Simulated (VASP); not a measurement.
Energy against volume of Cu3Au (L1_2). Calculation: optB86b-vdW, VASP's PBE PAW potentials (set 64) (plane waves; VASP). Run with 520 eV cut-off, 8×8×8 Γ-centred mesh, first-order Methfessel-Paxton smearing of 0.10 eV, potentials Cu Au.

```csv
V (Å³/atom),E (eV/atom)
12.786,-0.92805
13.181,-0.93547
13.577,-0.93135
13.972,-0.91769
```

Question: Fit these four points and predict the energy of the run at 12.390 Å³/atom.

Answer: A cubic in V^(−2/3), the third-order Birch-Murnaghan form, passes through the four points with V0 = 13.23 Å³/atom and B0 = 153 GPa, and gives -0.9067 eV/atom there. The run gave -0.9068 eV/atom, -0.1 meV/atom from the fit; all five points give B0 = 152 GPa.

The compound is Cu3Au in the L1_2 structure. It was relaxed first.
